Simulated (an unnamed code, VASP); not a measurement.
# GeH (H-GeGe-H chair, 1 layer): VASP beside the unnamed code, part 2 of 2

Aim: how closely do two programs agree when they are given the same cell, functional and k mesh? Of the first pair: The structure shown is the start of the unnamed-code relaxation below; VASP solves that cell, so the two are compared at the walk's first step.

VASP 6.6.1 and the unnamed code.

So far: The structure; the unnamed code: relaxation, PBE.

### 3. VASP: single point, PBE, start cell, pair 1

Level of this step: PBE; plane waves and PAW (H, Ge_d) (VASP).

The same cell, functional, mesh and smearing now go to VASP, with its own data sets.

Lines of VASP's logs that name or quote its potential files are left out.

Contents of INCAR:

```
SYSTEM = GeH
PREC = Accurate
ENCUT = 410
EDIFF = 1E-06
NELM = 120
ISMEAR = -1
SIGMA = 0.05
LREAL = .FALSE.
ALGO = Normal
GGA = PE
NBANDS = 21
LORBIT = 11
LWAVE = .FALSE.
LCHARG = .FALSE.
ISIF = 2
LDIPOL = .TRUE.
IDIPOL = 3
DIPOL = 0.5 0.5 0.5
LVHAR = .TRUE.
LASPH = .TRUE.
GGA_COMPAT = .FALSE.
EFERMI = MIDGAP
NELMDL = -8
```

Contents of POSCAR:

```
GeH
1.0
    3.9600000000      0.0000000000      0.0000000000
   -1.9800000000      3.4294610000      0.0000000000
    0.0000000000      0.0000000000     20.8200000000
H Ge
2 2
Direct
    0.6666667153      0.3333334305      0.4082612872
    0.3333332847      0.6666665695      0.5917387128
    0.6666667153      0.3333334305      0.4807877041
    0.3333332847      0.6666665695      0.5192122959
```

Contents of KPOINTS:

```
Automatic mesh
0
Gamma
12 12 1
0 0 0
```

The projector-augmented-wave data sets are H and Ge_d (PBE family, release 64).

The run is started by

```sh
$ mpirun -np 1 vasp_std
```

Numbers of over 12 decimals in the logs are rounded to 6 here.

Output:

```text
[banner, memory and clock lines left out]
running    1 mpi-ranks, on    1 nodes
 distrk:  each k-point on    1 cores,    1 groups
 distr:  one band on    1 cores,    1 groups

 POSCAR found type information on POSCAR H Ge
 POSCAR found :  2 types and       4 ions
 LDA part: xc-table for (Slater+PW92), standard interpolation
 POSCAR, INCAR and KPOINTS ok, starting setup
 FFT: planning ... GRIDC
 FFT: planning ... GRID_SOFT
 FFT: planning ... GRID
 WAVECAR not read
 entering main loop
       N       E                     dE             d eps       ncg     rms          rms(c)
DAV:   1     0.170968779339E+03    0.17097E+03   -0.14158E+04   952   0.145E+03
DAV:   2     0.562408605937E+01   -0.16534E+03   -0.15867E+03  1014   0.303E+02
DAV:   3    -0.150892469488E+02   -0.20713E+02   -0.20639E+02  1068   0.125E+02
DAV:   4    -0.159416735270E+02   -0.85243E+00   -0.85201E+00   966   0.291E+01
DAV:   5    -0.159918837482E+02   -0.50210E-01   -0.50209E-01  1167   0.675E+00
DAV:   6    -0.159930070627E+02   -0.11233E-02   -0.11233E-02  1126   0.818E-01
DAV:   7    -0.159930548463E+02   -0.47784E-04   -0.47784E-04  1223   0.153E-01
DAV:   8    -0.159930559004E+02   -0.10541E-05   -0.10543E-05  1074   0.231E-02    0.546E+00
DAV:   9    -0.155665140271E+02    0.42654E+00   -0.17549E-01  1074   0.348E+00    0.308E+00
DAV:  10    -0.153569197810E+02    0.20959E+00   -0.45988E-01   975   0.436E+00    0.438E-01
DAV:  11    -0.153489498599E+02    0.79699E-02   -0.57073E-02  1067   0.248E+00    0.214E-01
DAV:  12    -0.153466189087E+02    0.23310E-02   -0.70772E-03  1060   0.548E-01    0.122E-01
DAV:  13    -0.153448848131E+02    0.17341E-02   -0.11446E-03  1101   0.238E-01    0.492E-02
DAV:  14    -0.153444407089E+02    0.44410E-03   -0.90702E-04  1210   0.168E-01    0.458E-02
[...]
DAV:  19    -0.153455217951E+02   -0.10624E-03   -0.11319E-05   781   0.220E-02    0.165E-03
DAV:  20    -0.153455735101E+02   -0.51715E-04   -0.75599E-06   750   0.157E-02    0.327E-03
DAV:  21    -0.153455963511E+02   -0.22841E-04   -0.20492E-06   749   0.803E-03    0.799E-04
DAV:  22    -0.153456014506E+02   -0.50995E-05   -0.50988E-07   832   0.448E-03    0.598E-04
DAV:  23    -0.153456068726E+02   -0.54220E-05   -0.31042E-07   772   0.353E-03    0.106E-03
DAV:  24    -0.153456088091E+02   -0.19364E-05   -0.11825E-07   846   0.243E-03    0.279E-04
DAV:  25    -0.153456101466E+02   -0.13375E-05   -0.31427E-08   751   0.128E-03    0.154E-04
DAV:  26    -0.153456106876E+02   -0.54098E-06   -0.85916E-09   736   0.795E-04
   1 F= -.15345611E+02 E0= -.15345611E+02  d E =-.167614E-07
```

OUTCAR, selected parts (step 3):

```text
ion  position               nearest neighbor table
   1  0.667  0.333  0.408-   3 1.51
   2  0.333  0.667  0.592-   4 1.51
   3  0.667  0.333  0.481-   1 1.51   4 2.42   4 2.42   4 2.42
   4  0.333  0.667  0.519-   2 1.51   3 2.42   3 2.42   3 2.42

  LATTYP: Found a hexagonal cell.
 ALAT       =     3.9600000000
 C/A-ratio  =     5.2575757576

 Subroutine GETGRP returns: Found 12 space group operations
 (whereof 12 operations were pure point group operations)

The static configuration has the point symmetry D_3d.

 Found     19 irreducible k-points:

   k-points           NKPTS =     19   k-points in BZ     NKDIM =     19   number of bands    NBANDS=     21

   dimension x,y,z NGX =    28 NGY =   28 NGZ =  140
   dimension x,y,z NGXF=    56 NGYF=   56 NGZF=  280

   ENCUT  =  410.0 eV  30.13 Ry    5.49 a.u.   6.54  6.54 34.37*2*pi/ulx,y,z

   NELECT =      30.0000    total number of electrons

 k-points in reciprocal lattice and weights: Automatic mesh
   0.00000000  0.00000000  0.00000000       0.007
   0.08333333 -0.00000000  0.00000000       0.042
   0.16666667 -0.00000000  0.00000000       0.042
   0.25000000 -0.00000000  0.00000000       0.042
   0.33333333  0.00000000  0.00000000       0.042
   0.41666667 -0.00000000  0.00000000       0.042
   0.50000000 -0.00000000  0.00000000       0.021
   0.08333333  0.08333333  0.00000000       0.042
   0.16666667  0.08333333  0.00000000       0.083
[...]
0.33333333  0.25000000  0.00000000       0.083
   0.33333333  0.33333333  0.00000000       0.014

 dipolmoment           0.000000      0.000000      0.000000 electrons x Angstroem

 average (electrostatic) potential at core
       1 -39.8896       2 -39.8896       3 -81.6861       4 -81.6861

 E-fermi :  -2.2630

 k-point     1 :       0.0000    0.0000    0.0000
  band No.  band energies     occupation
    ...
     11     -14.5635      2.00000
     12      -9.7448      2.00000
     13      -5.9538      2.00000
     14      -3.0060      2.00000
     15      -3.0060      2.00000
     16      -1.5594      0.00000
     17       0.4958      0.00000
     18       1.0784      0.00000
     19       1.1262      0.00000
     20       1.1263      0.00000
    ...

 k-point     2 :       0.0833   -0.0000    0.0000
  band No.  band energies     occupation
    ...
     11     -14.4881      2.00000
     12      -9.7392      2.00000
     13      -5.9551      2.00000
     14      -3.8729      2.00000
     15      -3.1781      2.00000
     16      -0.8054      0.00000
     17       0.5729      0.00000
     18       0.8303      0.00000
     19       1.3551      0.00000
     20       1.4083      0.00000
    ...

 k-point     3 :       0.1667   -0.0000    0.0000
  band No.  band energies     occupation
    ...
     11     -14.2644      2.00000
     12      -9.7492      2.00000
     13      -5.9710      2.00000
     14      -5.0880      2.00000
     15      -3.5690      2.00000
     16      -0.4359      0.00000
     17       0.7633      0.00000
     18       1.0706      0.00000
     19       1.8221      0.00000
     20       2.0874      0.00000
    ...

  Total        1.1062078      1.1062080      1.4804626      0.0000000      0.0000000      0.0000000
  in kB        6.2682384      6.2682399      8.3889237      0.0000000      0.0000000      0.0000000
  external PRESSURE =       6.9751340 kB  Pullay stress =       0.0000000 kB

  energy-cutoff  :      410.00
  volume of cell :      282.75
      direct lattice vectors                 reciprocal lattice vectors
     3.960000000  0.000000000  0.000000000     0.252525253  0.145795505  0.000000000
    -1.980000000  3.429461000  0.000000000     0.000000000  0.291591011  0.000000000
     0.000000000  0.000000000 20.820000000     0.000000000  0.000000000  0.048030740

 POSITION                                       TOTAL-FORCE (eV/Angst)
 -----------------------------------------------------------------------------------
      1.98000      1.14315      8.50000        -0.000000     -0.000000     -0.587044
     -0.00000      2.28631     12.32000        -0.000000      0.000000      0.587044
      1.98000      1.14315     10.01000         0.000000      0.000000      0.698543
     -0.00000      2.28631     10.81000         0.000000     -0.000000     -0.698543
 -----------------------------------------------------------------------------------
    total drift:                                0.000000      0.000000      0.000000

  FREE ENERGIE OF THE ION-ELECTRON SYSTEM (eV)
  ---------------------------------------------------
  free  energy   TOTEN  =       -15.3456106876 eV

  energy  without entropy=      -15.3456106708  energy(sigma->0) =      -15.34561068

 vacuum level on the upper side and lower side of the slab         1.553         1.553

 total charge
# of ion       s       p       d       tot
------------------------------------------
    1        0.553   0.014   0.000   0.567
    2        0.553   0.014   0.000   0.567
    3        1.101   1.384  10.041  12.526
    4        1.101   1.384  10.041  12.526
--------------------------------------------------
tot          3.307   2.796  20.082  26.185

[... 3 further parts left out ...]
```

### 4. Side by side

Known differences besides the potentials themselves: the cutoff is 420 eV in the unnamed code and 410 eV in VASP. Total energies have different zeros and are not compared.

Forces (eV/Å; atoms numbered as in POSCAR):

```
atom       unnamed x, y, z          VASP x, y, z
  H1  0.000, 0.000, -0.615  0.000, 0.000, -0.587
  H2   0.000, 0.000, 0.615   0.000, 0.000, 0.587
 Ge3   0.000, 0.000, 0.720   0.000, 0.000, 0.699
 Ge4  0.000, 0.000, -0.720  0.000, 0.000, -0.699
```

The forces differ by 14 meV/Å r.m.s., which is 3.9 % of the r.m.s. force of 0.373 eV/Å (both taken over all components). Where the cell holds vacuum, a pressure given here is an average over it and none of the material.

### 5. The unnamed code: relaxation, PBE

This run makes the geometry at which the two programs are then compared.

The structure compared here is the end of the unnamed-code relaxation.

This is the run of step 2 again, met here at its other cell.

### 6. VASP: single point, PBE, cell relaxed in part, pair 2

The same cell, functional, mesh and smearing now go to VASP, with its own data sets.

INCAR: that of step 3 with these lines changed.

```diff
@@ -2,3 +2,3 @@
 PREC = Accurate
-ENCUT = 410
+ENCUT = 500
 EDIFF = 1E-06
```

Contents of POSCAR:

```
GeH
1.0
    4.0710343962      0.0000000000      0.0000000000
   -2.0355171981      3.5256192068      0.0000000000
    0.0000000000      0.0000000000     20.8200000000
H Ge
2 2
Direct
    0.6666666667      0.3333333333      0.4078097365
    0.3333333333      0.6666666667      0.5921902636
    0.6666666667      0.3333333333      0.4823349490
    0.3333333333      0.6666666667      0.5176650509
```

KPOINTS is that of step 3.

The run is started by

```sh
$ mpirun -np 1 vasp_std
```

Output:

```text
[... set-up lines as in an earlier step ...]
 entering main loop
       N       E                     dE             d eps       ncg     rms          rms(c)
DAV:   1     0.176385319335E+03    0.17639E+03   -0.14958E+04   950   0.157E+03
DAV:   2     0.499186118594E+01   -0.17139E+03   -0.16624E+03  1020   0.305E+02
DAV:   3    -0.150764704167E+02   -0.20068E+02   -0.20004E+02  1027   0.124E+02
DAV:   4    -0.159688760014E+02   -0.89241E+00   -0.89184E+00  1050   0.299E+01
[...]
DAV:  24    -0.154119619997E+02   -0.26317E-05   -0.14243E-07   846   0.314E-03    0.334E-04
DAV:  25    -0.154119634572E+02   -0.14574E-05   -0.55534E-08   746   0.194E-03    0.311E-04
DAV:  26    -0.154119637726E+02   -0.31545E-06   -0.97360E-09   661   0.104E-03
   1 F= -.15411964E+02 E0= -.15411963E+02  d E =-.951094E-06
```

OUTCAR, selected parts (step 6):

```text
  Total       -0.0809177     -0.0809177     -0.1467369     -0.0000000      0.0000000     -0.0000000
  in kB       -0.4338435     -0.4338435     -0.7867362     -0.0000000      0.0000000     -0.0000000
  external PRESSURE =      -0.5514744 kB  Pullay stress =       0.0000000 kB

 POSITION                                       TOTAL-FORCE (eV/Angst)
 -----------------------------------------------------------------------------------
      2.03552      1.17521      8.49060         0.000000      0.000000      0.025687
     -0.00000      2.35041     12.32940         0.000000      0.000000     -0.025687
      2.03552      1.17521     10.04221        -0.000000     -0.000000     -0.017687
     -0.00000      2.35041     10.77779         0.000000      0.000000      0.017687
 -----------------------------------------------------------------------------------
    total drift:                                0.000000      0.000000      0.000002

  FREE ENERGIE OF THE ION-ELECTRON SYSTEM (eV)
  ---------------------------------------------------
  free  energy   TOTEN  =       -15.4119637726 eV

  energy  without entropy=      -15.4119628215  energy(sigma->0) =      -15.41196330

[... 1 part as in an earlier step ...]

[... 2 further parts left out ...]
[key lines of the parts left out:]
E-fermi :  -2.9128
```

### 7. Comparison

What differs besides the data sets and the points named for the pairs above, as far as they apply: the cutoff is 420 eV in the unnamed code and 500 eV in VASP; the unnamed code's pressure holds a Pulay correction, VASP's none. Total energies have different zeros and are not compared.

Compared:

```
              quantity  unnamed  VASP  difference
        pressure (GPa)    0.00  -0.06       +0.05
gap on the k mesh (eV)   1.007  1.012      -0.006
```

The largest component of a force difference here is 27 meV/Å. A gap on the mesh is an upper bound, since the band edges may lie between its points. Where the cell holds vacuum, a pressure given here is an average over it and none of the material.

### 8. What came out

* r.m.s. force difference (single point, PBE, start cell, pair 1): 3.9 % of the r.m.s. force
* r.m.s. force difference (single point, PBE, cell relaxed in part, pair 2): 15 meV/Å

In words: The r.m.s. force difference is 3.9 % of the r.m.s. force (single point, PBE, start cell, pair 1), beyond the 3 % picked in this series as the mark of a large difference. What causes the difference of the single point, PBE, start cell, pair 1 pair stays open here. What causes the difference of the single point, PBE, cell relaxed in part, pair 2 pair stays open here. Such differences can come from data sets, numerical settings and the points named under the comparisons, not from the functional's error against experiment.

[Lines on the potential files, build, host, timing and source positions are cut from VASP's logs without a mark.]

[Logs are printed without paths, hosts, clocks, repeated set-up lines and the standing remarks that a program may print on its own settings, such as how far it seeks lower states.]

[Hosts, paths, dates, database ids (printed as entryN), source tags and the programs' standing remarks are cut or masked in the printed files.]

[VASP runs that did not converge can be left out without a line of their own.]
